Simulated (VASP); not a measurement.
# Driving VASP from ASE on CdSe (Cadmoselite), part 2 of 3

Aim: repeat a VASP run on CdSe (Cadmoselite) through ASE, from several structure formats, and find the equilibrium volume by several routes. All runs use LDA. The start is a cell from a database of measured crystal structures.

VASP 6.6.1; LDA; plane waves and PAW (Cd, Se).

So far. Step 3 (A single point (LDA, through ASE)): The energy equals that of the run typed by hand within 0.01 meV an atom. Step 4 (Total energy, forces and stress (LDA, through ASE)): The energy equals that of the run typed by hand within 0.01 meV an atom.

## (5) Relaxing cell and atoms (LDA, through ASE)

Properties are meant for the cell that this level of theory prefers, so cell and atoms are relaxed first (ISIF = 3) until forces and stress are small; EDIFFG sets the threshold.

run.py reads:

```python
import numpy as np
from ase.calculators.vasp import Vasp
from ase import Atoms

atoms = Atoms(['Cd', 'Cd', 'Se', 'Se'],
              cell=[[4.299, 0.0, 0.0], [-2.1495, 3.72304321, 0.0], [0.0, 0.0, 7.01]],
              scaled_positions=[[0.33333333, 0.66666667, 0.0], [0.66666667, 0.33333333, 0.5], [0.33333333, 0.66666667, 0.37679], [0.66666667, 0.33333333, 0.87679]],
              pbc=True)

calc = Vasp(
    xc='lda',
    pp='LDA',
    prec='Accurate',
    encut=400,
    ediff=1e-06,
    nelm=100,
    ismear=-1,
    sigma=0.05,
    lreal=False,
    algo='Normal',
    nbands=24,
    lorbit=11,
    lwave=False,
    lcharg=False,
    kpar=4,
    ibrion=2,
    nsw=60,
    isif=3,
    ediffg=-0.01,
    pp_version='64',
    setups={'Cd': '', 'Se': ''},
    kpts=(7, 7, 4),
    gamma=True,
    txt='vasp.out',
)
atoms.calc = calc

print("energy (eV):", round(atoms.get_potential_energy(), 6))
print("Fermi level (eV):", round(calc.get_fermi_level(), 4))
print("forces (eV/A):")
print(np.round(atoms.get_forces(), 4))
print("stress (GPa, Voigt, tension positive):", np.round(atoms.get_stress() * 160.21766, 3))
print("cell (A, degrees):", np.round(atoms.cell.cellpar(), 4))
print("volume (A^3):", round(atoms.get_volume(), 4))
print("positions:")
print(np.round(atoms.get_scaled_positions(), 5))
```

Potentials, in the order of the species: Cd and Se (LDA family, release 64).

The run is started by

```console
$ export ASE_VASP_COMMAND="mpirun -np 4 vasp_std"
$ python run.py
```

The log of the run:

```text
energy (eV): -13.520222
Fermi level (eV): 1.3778
forces (eV/A):
[[-0.      0.      0.0096]
 [ 0.      0.      0.0096]
 [-0.     -0.     -0.0096]
 [ 0.     -0.     -0.0096]]
stress (GPa, Voigt, tension positive): [ 0.017  0.017 -0.045 -0.    -0.    -0.   ]
cell (A, degrees): [  4.255    4.255    6.9333  90.      90.     120.    ]
volume (A^3): 108.7097
positions:
[[3.3333e-01 6.6667e-01 2.8000e-04]
 [6.6667e-01 3.3333e-01 5.0028e-01]
 [3.3333e-01 6.6667e-01 3.7651e-01]
 [6.6667e-01 3.3333e-01 8.7651e-01]]
```

Wall time 12 s (4 MPI ranks of Intel Xeon 6975P-C (Granite Rapids), shared host); peak memory 0.73 GiB; 43 s of CPU time.

The INCAR that ASE wrote:

```
ENCUT = 400.000000
SIGMA = 0.050000
EDIFF = 1.00e-06
EDIFFG = -1.00e-02
ALGO = Normal
PREC = Accurate
IBRION = 2
ISIF = 3
ISMEAR = -1
KPAR = 4
LORBIT = 11
NBANDS = 24
NELM = 100
NSW = 60
LCHARG = .FALSE.
LWAVE = .FALSE.
LREAL = .FALSE.
```

ASE turned this into the KPOINTS:

```
KPOINTS created by Atomic Simulation Environment
0
Gamma
7 7 4
0 0 0
```

VASP's own log, vasp.out:

```text
[... set-up lines as in an earlier step ...]
 entering main loop
       N       E                     dE             d eps       ncg     rms          rms(c)
DAV:   1     0.208617530224E+03    0.20862E+03   -0.15026E+04  1152   0.110E+03
DAV:   2    -0.405659697229E+01   -0.21267E+03   -0.20645E+03  1368   0.304E+02
DAV:   3    -0.141791833475E+02   -0.10123E+02   -0.10095E+02  1376   0.683E+01
DAV:   4    -0.142479547722E+02   -0.68771E-01   -0.68754E-01  1344   0.540E+00
DAV:   5    -0.142484860419E+02   -0.53127E-03   -0.53126E-03  1416   0.421E-01    0.890E+00
DAV:   6    -0.135547345463E+02    0.69375E+00   -0.14038E+00  1488   0.121E+01    0.691E+00
DAV:   7    -0.135092658003E+02    0.45469E-01   -0.49237E-01  1352   0.380E+00    0.254E+00
DAV:   8    -0.135011677150E+02    0.80981E-02   -0.63060E-02  1224   0.261E+00    0.347E-01
DAV:   9    -0.135004181845E+02    0.74953E-03   -0.82630E-03  1384   0.112E+00    0.100E-01
DAV:  10    -0.135003077370E+02    0.11045E-03   -0.66449E-04  1336   0.308E-01    0.486E-02
DAV:  11    -0.135003265290E+02   -0.18792E-04   -0.99699E-05  1296   0.748E-02    0.158E-02
DAV:  12    -0.135003209195E+02    0.56095E-05   -0.54950E-05  1392   0.819E-02    0.842E-03
DAV:  13    -0.135003204478E+02    0.47173E-06   -0.57283E-06  1344   0.258E-02
   1 F= -.13500320E+02 E0= -.13500249E+02  d E =-.135003E+02
 curvature:   0.00 expect dE= 0.000E+00 dE for cont linesearch  0.000E+00
 trial: gam= 0.00000 g(F)=  0.171E-03 g(S)=  0.550E-01 ort = 0.000E+00 (trialstep = 0.100E+01)
 search vector abs. value=  0.552E-01
 bond charge predicted
       N       E                     dE             d eps       ncg     rms          rms(c)
DAV:   1    -0.142317022048E+02   -0.73138E+00   -0.14730E+01  1264   0.391E+01    0.576E+00
DAV:   2    -0.135789944852E+02    0.65271E+00   -0.19256E+00  1240   0.177E+01    0.183E+00
DAV:   3    -0.135253086914E+02    0.53686E-01   -0.18108E-01  1216   0.321E+00    0.161E+00
DAV:   4    -0.135177541655E+02    0.75545E-02   -0.13785E-02  1192   0.101E+00    0.272E-01
DAV:   5    -0.135165349828E+02    0.12192E-02   -0.43620E-03  1376   0.801E-01    0.175E-01
DAV:   6    -0.135165360128E+02   -0.10300E-05   -0.51239E-04  1200   0.172E-01    0.350E-02
DAV:   7    -0.135165329903E+02    0.30224E-05   -0.25108E-05  1384   0.547E-02    0.229E-02
DAV:   8    -0.135165330666E+02   -0.76285E-07   -0.49595E-06  1176   0.145E-02
   2 F= -.13516533E+02 E0= -.13516503E+02  d E =-.162126E-01
[...]
3 F= -.13520206E+02 E0= -.13520166E+02  d E =-.198852E-01
 curvature:  -0.34 expect dE=-0.270E-04 dE for cont linesearch -0.989E-09
 trial: gam= 0.00167 g(F)=  0.790E-04 g(S)=  0.368E-06 ort =-0.127E-04 (trialstep = 0.941E+00)
 search vector abs. value=  0.795E-04
 bond charge predicted
       N       E                     dE             d eps       ncg     rms          rms(c)
DAV:   1    -0.135202446809E+02   -0.39161E-04   -0.18798E-02  1152   0.811E-01    0.288E-02
DAV:   2    -0.135202614153E+02   -0.16734E-04   -0.19667E-04  1376   0.862E-02    0.100E-02
DAV:   3    -0.135202611276E+02    0.28764E-06   -0.13046E-06   880   0.836E-03
   4 F= -.13520261E+02 E0= -.13520222E+02  d E =-.555067E-04
 trial-energy change:   -0.000056  1 .order   -0.000055   -0.000075   -0.000035
 step:   1.7512(harm=  1.7512)  dis= 0.00171  next Energy=   -13.520275 (dE=-0.695E-04)
 reached required accuracy - stopping structural energy minimisation
```

From OUTCAR (step 5):

```text
   NELECT =      36.0000    total number of electrons

 E-fermi :   1.3778

 k-point     1 :       0.0000    0.0000    0.0000
  band No.  band energies     occupation
    ...
     14       0.2714      2.00000
     15       0.2714      2.00000
     16       1.0515      1.99707
     17       1.1026      1.99189
     18       1.1026      1.99189
     19       1.5977      0.02431
     20       3.1304      0.00000
     21       6.8112      0.00000
     22       6.8112      0.00000
     23       7.1201      0.00000
    ...

  Total       -0.0114285     -0.0114285      0.0307133      0.0000000      0.0000000      0.0000000
  in kB       -0.1684353     -0.1684353      0.4526558      0.0000000      0.0000000      0.0000000
  external PRESSURE =       0.0385951 kB  Pullay stress =       0.0000000 kB

 POSITION                                       TOTAL-FORCE (eV/Angst)
 -----------------------------------------------------------------------------------
     -0.00000      2.45663      0.00192        -0.000000      0.000000      0.009603
      2.12750      1.22831      3.46856         0.000000      0.000000      0.009603
     -0.00000      2.45663      2.61048        -0.000000     -0.000000     -0.009603
      2.12750      1.22831      6.07712         0.000000     -0.000000     -0.009603
 -----------------------------------------------------------------------------------
    total drift:                               -0.000013      0.000008     -0.003067

  FREE ENERGIE OF THE ION-ELECTRON SYSTEM (eV)
  ---------------------------------------------------
  free  energy   TOTEN  =       -13.5202611276 eV

  energy  without entropy=      -13.5201822659  energy(sigma->0) =      -13.52022170

 reached required accuracy - stopping structural energy minimisation

[... 8 parts as in an earlier step ...]

[... 9 further parts left out ...]
```

CONTCAR:

```
Cd Se
   1.00000000000000
     4.2549993587978445    0.0000000000000000    0.0000000000000000
    -2.1274996793989223    3.6849375369628228    0.0000000000000000
     0.0000000000000000    0.0000000000000000    6.9332808799832932
  Cd              Se
     2     2
Direct
     0.3333333300000021    0.6666666699999979    0.0002763024699716
     0.6666666699999979    0.3333333300000021    0.5002763024699717
     0.3333333300000021    0.6666666699999979    0.3765136975300282
     0.6666666699999979    0.3333333300000021    0.8765136975300281
```

The run keeps the 12 symmetry operations of its start, so it cannot find a distortion of lower symmetry.

Relaxation path:

| step | energy less that of the first step (eV) | largest force (eV/Å) | pressure (GPa) | volume (Å³) |
| --- | --- | --- | --- | --- |
| 1 | 0.0000 | 0.0298 | -1.76 | 112.20 |
| 2 | -0.0162 | 0.0151 | 0.86 | 107.27 |
| 3 | -0.0199 | 0.0202 | 0.00 | 108.71 |
| 4 | -0.0199 | 0.0096 | 0.00 | 108.71 |

| conventional cell, symmetrised | before | after | change |
| --- | --- | --- | --- |
| a (Å) | 4.299 | 4.255 | -1.0 % |
| b (Å) | 4.299 | 4.255 | -1.0 % |
| c (Å) | 7.010 | 6.933 | -1.1 % |
| volume (Å³/atom) | 28.05 | 27.18 | -3.1 % |

The relaxed structure:

```xyz
4
Lattice="4.2550 0.0000 0.0000 -2.1275 3.6849 0.0000 0.0000 0.0000 6.9333" Properties=species:S:1:pos:R:3 pbc="T T T"
Cd    0.0000    2.4566    0.0019
Cd    2.1275    1.2283    3.4686
Se    0.0000    2.4566    2.6105
Se    2.1275    1.2283    6.0771
```

Numbers from this step:

* free energy (TOTEN): -13.52 eV
* Fermi energy: 1.378 eV
* pressure: 0.003860 GPa
* SCF cycles over all ionic steps: 31
* gap on the k-mesh: 0.4951 eV
* least direct gap on the k-mesh: 0.4951 eV

It ends with a largest force of 0.010 eV/Å and a pressure of 0.00 GPa.

## (6) Energy against volume, from ASE (LDA)

An ASE loop scales the volume and fits the energies, which gives the bulk modulus from energies alone.

run.py reads:

```python
import numpy as np
from ase.calculators.vasp import Vasp
from ase.io import read
from ase.eos import EquationOfState
from ase.units import GPa

atoms = read('structure.vasp')

calc = Vasp(
    xc='lda',
    pp='LDA',
    prec='Accurate',
    encut=400,
    ediff=1e-06,
    nelm=100,
    ismear=-1,
    sigma=0.05,
    lreal=False,
    algo='Normal',
    nbands=24,
    lorbit=11,
    lwave=False,
    lcharg=False,
    kpar=4,
    isif=2,
    pp_version='64',
    setups={'Cd': '', 'Se': ''},
    kpts=(7, 7, 4),
    gamma=True,
    txt='vasp.out',
)
atoms.calc = calc

cell, volumes, energies = atoms.get_cell(), [], []
for x in [0.94, 0.96, 0.98, 1.0, 1.02, 1.04, 1.06]:
    atoms.set_cell(cell * x ** (1 / 3), scale_atoms=True)
    volumes.append(atoms.get_volume())
    energies.append(atoms.get_potential_energy())
    print(f"{x:.2f}  V = {volumes[-1]:.4f} A^3  E = {energies[-1]:.6f} eV")
v0, e0, b0 = EquationOfState(volumes, energies, eos="birchmurnaghan").fit()
print(f"V0 = {v0:.4f} A^3  E0 = {e0:.6f} eV  B0 = {b0 / GPa:.2f} GPa")
```

structure.vasp reads:

```
CdSe
1.0
    4.2990000000      0.0000000000      0.0000000000
   -2.1495000000      3.7230432109      0.0000000000
    0.0000000000      0.0000000000      7.0100000000
Cd Se
2 2
Direct
    0.3333333333      0.6666666667      0.0000000000
    0.6666666667      0.3333333333      0.5000000000
    0.3333333333      0.6666666667      0.3767900000
    0.6666666667      0.3333333333      0.8767900000
```

The log of the run:

```text
0.94  V = 105.4657 A^3  E = -13.485667 eV
0.96  V = 107.7097 A^3  E = -13.507997 eV
0.98  V = 109.9536 A^3  E = -13.512261 eV
1.00  V = 112.1976 A^3  E = -13.500249 eV
1.02  V = 114.4415 A^3  E = -13.474315 eV
1.04  V = 116.6855 A^3  E = -13.435503 eV
1.06  V = 118.9294 A^3  E = -13.385381 eV
V0 = 109.3860 A^3  E0 = -13.512729 eV  B0 = 57.52 GPa
```

It took 35 s on 4 MPI ranks; peak memory 0.72 GiB; 2.1 min of CPU time.

The INCAR that ASE wrote:

```
ENCUT = 400.000000
SIGMA = 0.050000
EDIFF = 1.00e-06
ALGO = Normal
PREC = Accurate
ISIF = 2
ISMEAR = -1
KPAR = 4
LORBIT = 11
NBANDS = 24
NELM = 100
LCHARG = .FALSE.
LWAVE = .FALSE.
LREAL = .FALSE.
```

ASE turned this into the KPOINTS:

```
KPOINTS created by Atomic Simulation Environment
0
Gamma
7 7 4
0 0 0
```

vasp.out (the last of its runs):

```text
[banner, memory and clock lines left out]
running    4 mpi-ranks, on    1 nodes
 distrk:  each k-point on    1 cores,    4 groups
 distr:  one band on    1 cores,    1 groups

 POSCAR found type information on POSCAR CdSe
 POSCAR found :  2 types and       4 ions
 LDA part: xc-table for (Slater(with rela. corr.)+CA(PZ))
 , standard interpolation
 POSCAR, INCAR and KPOINTS ok, starting setup
 FFT: planning ... GRIDC
 FFT: planning ... GRID_SOFT
 FFT: planning ... GRID
 WAVECAR not read
 WARNING: random wavefunctions but no delay for mixing, default for NELMDL
 entering main loop
       N       E                     dE             d eps       ncg     rms          rms(c)
DAV:   1     0.206988119234E+03    0.20699E+03   -0.14747E+04  1152   0.109E+03
DAV:   2    -0.375845497093E+01   -0.21075E+03   -0.20581E+03  1352   0.298E+02
DAV:   3    -0.140744816757E+02   -0.10316E+02   -0.10286E+02  1376   0.680E+01
DAV:   4    -0.141449071426E+02   -0.70425E-01   -0.70417E-01  1304   0.545E+00
DAV:   5    -0.141454756104E+02   -0.56847E-03   -0.56842E-03  1448   0.434E-01    0.784E+00
DAV:   6    -0.134385709198E+02    0.70690E+00   -0.14419E+00  1472   0.116E+01    0.623E+00
DAV:   7    -0.133942871813E+02    0.44284E-01   -0.42822E-01  1312   0.349E+00    0.256E+00
DAV:   8    -0.133865844331E+02    0.77027E-02   -0.49337E-02  1224   0.225E+00    0.302E-01
DAV:   9    -0.133856541893E+02    0.93024E-03   -0.73906E-03  1416   0.101E+00    0.822E-02
DAV:  10    -0.133855721438E+02    0.82045E-04   -0.64985E-04  1328   0.282E-01    0.513E-02
DAV:  11    -0.133855954705E+02   -0.23327E-04   -0.10488E-04  1328   0.744E-02    0.179E-02
DAV:  12    -0.133855823032E+02    0.13167E-04   -0.46148E-05  1392   0.659E-02    0.496E-03
DAV:  13    -0.133855830592E+02   -0.75598E-06   -0.71381E-06  1440   0.137E-02
   1 F= -.13385583E+02 E0= -.13385381E+02  d E =-.403303E-03
```

From OUTCAR (step 6):

```text
   ENCUT  =  400.0 eV  29.40 Ry    5.42 a.u.   7.15  7.15 11.66*2*pi/ulx,y,z

   NELECT =      36.0000    total number of electrons

 E-fermi :   0.5630

 k-point     1 :       0.0000    0.0000    0.0000
  band No.  band energies     occupation
    ...
     14      -0.3219      2.00000
     15      -0.3219      2.00000
     16       0.3402      1.97702
     17       0.3781      1.95161
     18       0.3781      1.95161
     19       0.6805      0.17404
     20       2.3092      0.00000
     21       6.0843      0.00000
     22       6.0843      0.00000
     23       6.3653      0.00000
    ...

  Total       -3.1939369     -3.1939369     -3.2369152      0.0000000      0.0000000      0.0000000
  in kB      -43.0276389    -43.0276389    -43.6066279      0.0000000      0.0000000      0.0000000
  external PRESSURE =     -43.2206352 kB  Pullay stress =       0.0000000 kB

 POSITION                                       TOTAL-FORCE (eV/Angst)
 -----------------------------------------------------------------------------------
     -0.00000      2.53071      0.00000        -0.000000     -0.000000      0.019704
      2.19166      1.26535      3.57374         0.000000      0.000000      0.019704
     -0.00000      2.53071      2.69310        -0.000000      0.000000     -0.019704
      2.19166      1.26535      6.26684         0.000000      0.000000     -0.019704
 -----------------------------------------------------------------------------------
    total drift:                               -0.000000     -0.000000     -0.000169

  FREE ENERGIE OF THE ION-ELECTRON SYSTEM (eV)
  ---------------------------------------------------
  free  energy   TOTEN  =       -13.3855830592 eV

  energy  without entropy=      -13.3851797559  energy(sigma->0) =      -13.38538141

[... 4 parts as in an earlier step ...]

[... 12 further parts left out ...]
```

This step gave:

```
bulk modulus                  : 57.52 GPa
equilibrium volume of the fit : 27.35 Å³/atom
```

The fitted volume lies +0.62 % from the relaxed one.

(Continued in part 3 of 3.)

[Lines on the potential files, build, host, timing and source positions are cut from VASP's logs without a mark.]

[Logs are printed without paths, hosts, clocks, repeated set-up lines and the standing remarks that a program may print on its own settings, such as how far it seeks lower states.]

[Hosts, paths, dates, database ids (printed as entryN), source tags and the programs' standing remarks are cut or masked in the printed files.]

[A measured line is paired with the nearest computed mode of its activity, which favours agreement.]

[In band tables of VASP the shares of atoms and orbitals are scaled to a sum of 1 inside the atoms' spheres.]
